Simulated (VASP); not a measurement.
# Ba2CuBrO2 (P1) in VASP: single point with PBE+U

Aim: the single point of Ba2CuBrO2 with PBE+U.

All numbers are computed with VASP 6.6.1; they aren't measurements. Logs are shortened: lines on timing, memory, paths and dates and some standing lists are left out, and cuts for length are marked.

## 1. Starting point

The typed cell holds 6 atoms: a = 4.369 Å, b = 4.465 Å, c = 10.014 Å, α = 78.04°, β = 101.74°, γ = 120.87°.

The cell was built by a generator and needn't be a form met in nature.

## 2. Single point, PBE+U

INCAR reads:

```
SYSTEM = Ba2CuBrO2
PREC     = Accurate       ! precision mode
ENCUT    = 520            ! plane-wave cutoff, eV
EDIFF    = 1E-7           ! SCF threshold, eV
ISMEAR   = 1              ! smearing method
SIGMA    = 0.0546         ! smearing width, eV
LREAL    = .False.        ! projectors in reciprocal space
LASPH    = .True.         ! aspherical terms in the spheres
NELM     = 150            ! most SCF steps
ALGO     = Normal         ! electronic algorithm
ISIF     = 2              ! what is computed and relaxed
LWAVE    = .False.        ! write WAVECAR
LCHARG   = .False.        ! write CHGCAR
LMAXMIX  = 4              ! l up to which the mixer works
LDAU     = .True.         ! DFT+U
LDAUTYPE = 2            
LDAUL    = -1 2 -1 -1     ! shell
LDAUU    = 0 3.66 0 0     ! U, eV
LDAUJ    = 0 0 0 0      
LDAUPRINT= 1            
GGA      = PE             ! functional
NBANDS   = 34             ! bands
```

KPOINTS reads:

```
Automatic mesh
0
Gamma
  5 5 2
  0 0.5 0
```

POSCAR reads:

```
Ba2CuBrO2
1.0
    4.3687520000     -0.0607910000      0.0403890000
   -2.2370230000      3.8634980000     -0.0358530000
   -2.1094130000      1.2666840000      9.7065630000
Ba Cu Br O
2 1 1 2
Direct
    0.7113260000      0.2221100000      0.2154210000
    0.2939920000      0.7814390000      0.7483370000
    0.4857860000      0.4922890000      0.5194490000
    0.0055840000      0.9949610000      0.0008500000
    0.4695160000      0.5973550000      0.3207270000
    0.5498720000      0.4182500000      0.6971730000
```

Potentials or basis: VASP PAW PBE potentials, release 64 (Ba_sv, Cu, Br, O).

Started as:

```sh
> cat potpaw_PBE.64/Ba_sv/POTCAR potpaw_PBE.64/Cu/POTCAR potpaw_PBE.64/Br/POTCAR potpaw_PBE.64/O/POTCAR > POTCAR
> mpirun -np 1 vasp_std > vasp.out
```

OUTCAR:

```text
SYSTEM = Ba2CuBrO2
   PREC = Accurate
   ENCUT = 520
   EDIFF = 1E-7
   ISMEAR = 1
   LREAL = .False.
   LASPH = .True.
   NELM = 150
   ISIF = 2
   GGA = PE

 ion  position               nearest neighbor table
   1  0.711  0.222  0.215-   5 2.49   5 2.83   5 2.92   4 3.19   4 3.27   4 3.42
   2  0.294  0.781  0.748-   6 2.44   6 2.57   6 2.78   3 3.28   3 3.33   4 3.42   4 3.52   3 3.56
                             4 3.66
   3  0.486  0.492  0.519-   6 1.73   5 1.94   2 3.28   2 3.33   2 3.56
   4  0.006  0.995  0.001-   1 3.19   1 3.27   1 3.42   2 3.42   2 3.52   2 3.66
   5  0.470  0.597  0.321-   3 1.94   1 2.49   1 2.83   1 2.92
   6  0.550  0.418  0.697-   3 1.73   2 2.44   2 2.57   2 2.78

  LATTYP: Found a triclinic cell.
 ALAT       =     4.3594574929
 B/A-ratio  =     1.0022718685
 C/A-ratio  =     2.5128503214
 COS(alpha) =     0.0037927864
 COS(beta)  =     0.4055798340
 COS(gamma) =     0.4767947369

  Lattice vectors:

 A1 = (  -2.1317290000,  -3.8027070000,  -0.0045360000)
 A2 = (  -4.3687520000,   0.0607910000,  -0.0403890000)
 A3 = (  -0.0223160000,  -5.0693910000,  -9.7110990000)

Analysis of symmetry for initial positions (statically):
=====================================================================
 Subroutine PRICEL returns:
 Original cell was already a primitive cell.

 Routine SETGRP: Setting up the symmetry group for a
 triclinic supercell.

 Subroutine GETGRP returns: Found  1 space group operations
 (whereof  1 operations were pure point group operations)
 out of a pool of  2 trial point group operations.

The static configuration has the point symmetry C_1 .

Analysis of symmetry for dynamics (positions and initial velocities):
=====================================================================
 Subroutine PRICEL returns:
 Original cell was already a primitive cell.

 Routine SETGRP: Setting up the symmetry group for a
 triclinic supercell.

 Subroutine GETGRP returns: Found  1 space group operations
 (whereof  1 operations were pure point group operations)
 out of a pool of  2 trial point group operations.

The dynamic configuration has the point symmetry C_1 .

 Subroutine INISYM returns: Found  1 space group operations
 (whereof  1 operations are pure point group operations),
 and found     1 'primitive' translations

----------------------------------------------------------------------------------------

                                     Primitive cell

  volume of cell :     162.9223

  direct lattice vectors                    reciprocal lattice vectors
     4.368752000 -0.060791000  0.040389000     0.230457664  0.133741228  0.032629729
    -2.237023000  3.863498000 -0.035853000     0.003935813  0.260803794 -0.033178968
    -2.109413000  1.266684000  9.706563000    -0.000944396  0.000406830  0.102764753

  length of vectors
     4.369361607  4.464546353 10.013564642     0.268443943  0.262935265  0.102769898

  position of ions in fractional coordinates (direct lattice)
     0.711326000  0.222110000  0.215421000
     0.293992000  0.781439000  0.748337000
     0.485786000  0.492289000  0.519449000
     0.005584000  0.994961000  0.000850000
     0.469516000  0.597355000  0.320727000
     0.549872000  0.418250000  0.697173000

  ion indices of the primitive-cell ions
   primitive index   ion index
                 1           1
                 2           2
                 3           3
                 4           4
                 5           5
                 6           6

----------------------------------------------------------------------------------------

 KPOINTS: Automatic mesh

Automatic generation of k-mesh.
 Grid dimensions read from file:
 generate k-points for:    5    5    2

[... 58 lines left out ...]
   LNONCOLLINEAR =      F non collinear calculations
   LSORBIT =      F    spin-orbit coupling
   LASPH  =      T    aspherical Exc in radial PAW
   ENCUT  =  520.0 eV  38.22 Ry    6.18 a.u.   8.12  8.30 18.62*2*pi/ulx,y,z
   NELM   =    150;   NELMIN=  2; NELMDL= -5     # of ELM steps
   EDIFF  = 0.1E-06   stopping-criterion for ELM
   LREAL  =      F    real-space projection
   EDIFFG = 0.1E-05   stopping-criterion for IOM
   NSW    =      0    number of steps for IOM
   IBRION =     -1    ionic relax: 0-MD 1-quasi-New 2-CG
   NFREE  =      0    steps in history (QN), initial steepest desc. (CG)
   ISIF   =      2    stress and relaxation
   ISYM   =      2    0-nonsym 1-usesym 2-fastsym
   POTIM  = 0.5000    time-step for ionic-motion
   TEBEG  =    0.0;   TEEND  =   0.0 temperature during run
   PSTRESS=    0.0 pullay stress
   NELECT =      50.0000    total number of electrons
   NUPDOWN=      -1.0000    fix difference up-down
   EMIN   =  10.00;   EMAX   =-10.00  energy-range for DOS
   EFERMI =   0.00;   METHOD = LEGACY
   ISMEAR =     1;   SIGMA  =   0.05  broadening in eV -4-tet -1-fermi 0-gaus
   EFERMI_NEDOS =   21; number of points for ismear=-14 and -15
   IALGO  =     38    algorithm
   IMIX   =      4    mixing-type and parameters
     AMIX     =   0.40;   BMIX     =  1.00
     AMIX_MAG =   1.60;   BMIX_MAG =  1.00
  volume/ion in A,a.u.               =      27.15       183.24
  Fermi-wavevector in a.u.,A,eV,Ry     =   1.104260  2.086749 16.590806  1.219390
  Thomas-Fermi vector in A             =   2.240730
   LORBIT       =      0    0 simple, 1 ext, 2 COOP (PROOUT), +10 PAW based schemes
 LDA+U is selected, type is set to LDAUTYPE =  2
   angular momentum for each species LDAUL =    -1    2   -1   -1
   U (eV)           for each species LDAUU =   0.0  3.7  0.0  0.0
   J (eV)           for each species LDAUJ =   0.0  0.0  0.0  0.0
   GGA     = PE    functional components
   LHFCALC =     F    Hartree Fock is set to
   AEXX    =    0.0000 exact exchange contribution
   IVDW    =     0    specifies the selected vdW correction
   LEPSILON=     F    determine dielectric tensor
   LRPA    =     F    only Hartree local field effects (RPA)
 non-spin polarized calculation
 Methfessel and Paxton  Order N= 1 SIGMA  =   0.05
  energy-cutoff  :      520.00
  volume of cell :      162.92
 maximum number of plane-waves:      4404
   NGX = 17   NGY = 17   NGZ = 37

atom =   3  type =  2  l = 2

 onsite density matrix

spin component  1

  0.9491  0.0006 -0.0015 -0.0045 -0.0002
  0.0006  0.9705  0.0124  0.0006 -0.0019
 -0.0015  0.0124  0.8294 -0.0017 -0.0008
 -0.0045  0.0006 -0.0017  0.9720  0.0004
 -0.0002 -0.0019 -0.0008  0.0004  0.9487

spin component  2

  0.9491  0.0006 -0.0015 -0.0045 -0.0002
  0.0006  0.9705  0.0124  0.0006 -0.0019
 -0.0015  0.0124  0.8294 -0.0017 -0.0008
 -0.0045  0.0006 -0.0017  0.9720  0.0004
 -0.0002 -0.0019 -0.0008  0.0004  0.9487

 occupancies and eigenvectors

  o =  0.8283  v = -0.0132  0.0868 -0.9960 -0.0127 -0.0049  0.0000  0.0000  0.0000  0.0000  0.0000      0.0000  0.0000  0.0000  0.0000  0.0000  0.0000  0.0000  0.0000  0.0000  0.0000
  o =  0.8283  v =  0.0000  0.0000  0.0000  0.0000  0.0000 -0.0132  0.0868 -0.9960 -0.0127 -0.0049      0.0000  0.0000  0.0000  0.0000  0.0000  0.0000  0.0000  0.0000  0.0000  0.0000
  o =  0.9482  v =  0.9407  0.0060 -0.0156  0.1691  0.2936  0.0000  0.0000  0.0000  0.0000  0.0000      0.0000  0.0000  0.0000  0.0000  0.0000  0.0000  0.0000  0.0000  0.0000  0.0000
  o =  0.9482  v =  0.0000  0.0000  0.0000  0.0000  0.0000  0.9407  0.0060 -0.0156  0.1691  0.2936      0.0000  0.0000  0.0000  0.0000  0.0000  0.0000  0.0000  0.0000  0.0000  0.0000
  o =  0.9485  v =  0.0000  0.0000  0.0000  0.0000  0.0000  0.2844 -0.0870 -0.0076  0.0728 -0.9519      0.0000  0.0000  0.0000  0.0000  0.0000  0.0000  0.0000  0.0000  0.0000  0.0000
  o =  0.9485  v =  0.2844 -0.0870 -0.0076  0.0728 -0.9519  0.0000  0.0000  0.0000  0.0000  0.0000      0.0000  0.0000  0.0000  0.0000  0.0000  0.0000  0.0000  0.0000  0.0000  0.0000
  o =  0.9717  v =  0.0000  0.0000  0.0000  0.0000  0.0000  0.0644  0.9626  0.0864 -0.2326 -0.0872      0.0000  0.0000  0.0000  0.0000  0.0000  0.0000  0.0000  0.0000  0.0000  0.0000
  o =  0.9717  v =  0.0644  0.9626  0.0864 -0.2326 -0.0872  0.0000  0.0000  0.0000  0.0000  0.0000      0.0000  0.0000  0.0000  0.0000  0.0000  0.0000  0.0000  0.0000  0.0000  0.0000
  o =  0.9730  v = -0.1728  0.2412  0.0111  0.9549 -0.0007  0.0000  0.0000  0.0000  0.0000  0.0000      0.0000  0.0000  0.0000  0.0000  0.0000  0.0000  0.0000  0.0000  0.0000  0.0000
  o =  0.9730  v =  0.0000  0.0000  0.0000  0.0000  0.0000 -0.1728  0.2412  0.0111  0.9549 -0.0007      0.0000  0.0000  0.0000  0.0000  0.0000  0.0000  0.0000  0.0000  0.0000  0.0000

 number of electron      50.0000006 magnetization

 Free energy of the ion-electron system (eV)
  ---------------------------------------------------
  ext. energy  EPLUGINS =         0.00000000
  ---------------------------------------------------
  free energy    TOTEN  =       -29.50226163 eV

  energy without entropy =      -29.50346911  energy(sigma->0) =      -29.50266412

 E-fermi :   1.2345     XC(G=0):  -8.3493

 val. band max:        1.1975246127   @ k =   0.4000   0.3000  -0.0000
 cond. band min:       3.7760053326   @ k =  -0.0000   0.1000  -0.0000
 fundamental gap:      2.5784807199
 Fermi energy:         1.2345135042

 k-point     1 :      -0.0000    0.1000   -0.0000
  band No.  band energies     occupation
      1     -25.2488      2.00000
      2     -25.2243      2.00000
      3     -15.5453      2.00000
      4     -14.4726      2.00000
      5     -14.0078      2.00000
      6     -10.5837      2.00000
[... 877 lines left out ...]
     33       7.2606      0.00000
     34       7.5114      0.00000

 [... further k-points ...]

------------------------ aborting loop because EDIFF is reached ----------------------------------------

  FORCE on cell =-STRESS in cart. coord.  units (eV):
  Direction    XX          YY          ZZ          XY          YZ          ZX
  --------------------------------------------------------------------------------------
  -------------------------------------------------------------------------------------
  Total       -0.0044932      1.0094362      0.8164998     -0.2689785     -0.4537437     -0.0490494
  in kB       -0.0441862      9.9267899      8.0294539     -2.6451328     -4.4621130     -0.4823516
  external PRESSURE =       5.9706859 kB  Pullay stress =       0.0000000 kB

 VOLUME and BASIS-vectors are now :
 -----------------------------------------------------------------------------
  energy-cutoff  :      520.00
  volume of cell :      162.92
      direct lattice vectors                 reciprocal lattice vectors
     4.368752000 -0.060791000  0.040389000     0.230457664  0.133741228  0.032629729
    -2.237023000  3.863498000 -0.035853000     0.003935813  0.260803794 -0.033178968
    -2.109413000  1.266684000  9.706563000    -0.000944396  0.000406830  0.102764753

 POSITION                                       TOTAL-FORCE (eV/Angst)
 -----------------------------------------------------------------------------------
      2.15633      1.08775      2.11176         0.121728      0.625550      1.451971
     -2.04227      3.94912      7.24764        -0.505050     -0.742737      0.306974
     -0.07472      2.53040      5.04403         0.381186      0.271606     -3.188320
     -2.20315      3.84477     -0.02720        -0.073851     -0.075639     -0.476330
      0.03836      2.68560      3.11070        -0.249613     -0.648765      0.801612
     -0.00401      2.46558      6.77437         0.325599      0.569985      1.104093
 -----------------------------------------------------------------------------------
    total drift:                                0.000168     -0.000171     -0.000205

  FREE ENERGIE OF THE ION-ELECTRON SYSTEM (eV)
  ---------------------------------------------------
  free  energy   TOTEN  =       -29.5022616297 eV

  energy  without entropy=      -29.5034691121  energy(sigma->0) =      -29.50266412
```

It took 2.1 min on 1 thread of Intel Xeon Platinum 8559C (Emerald Rapids), shared host; peak memory 0.37 GiB.

Results:

```yaml
Free_energy: -29.5023 eV
Pressure: 0.6 GPa
Largest_force: 3.222 eV/Å
Band_gap_on_the_k_mesh: 2.58 eV, indirect (least direct gap 2.72 eV)
```

Forces on the atoms (eV/Å):
```
Ba   0.122  0.626  1.452
Ba  -0.505 -0.743  0.307
Cu   0.381  0.272 -3.188
Br  -0.074 -0.076 -0.476
O   -0.250 -0.649  0.802
O    0.326  0.570  1.104
```

Eigenvalues of the final occupation matrices:
```
    site  spin  trace               eigenvalues
site 3 d     1   4.67  0.83 0.95 0.95 0.97 0.97
site 3 d     2   4.67  0.83 0.95 0.95 0.97 0.97
```

Caveat: spin-orbit coupling is left out, which moves the levels of the heavy elements; forces of over 1 eV/Å show positions far from the minimum, so gaps and moduli don't describe the material at rest. A k mesh can miss the band edges.
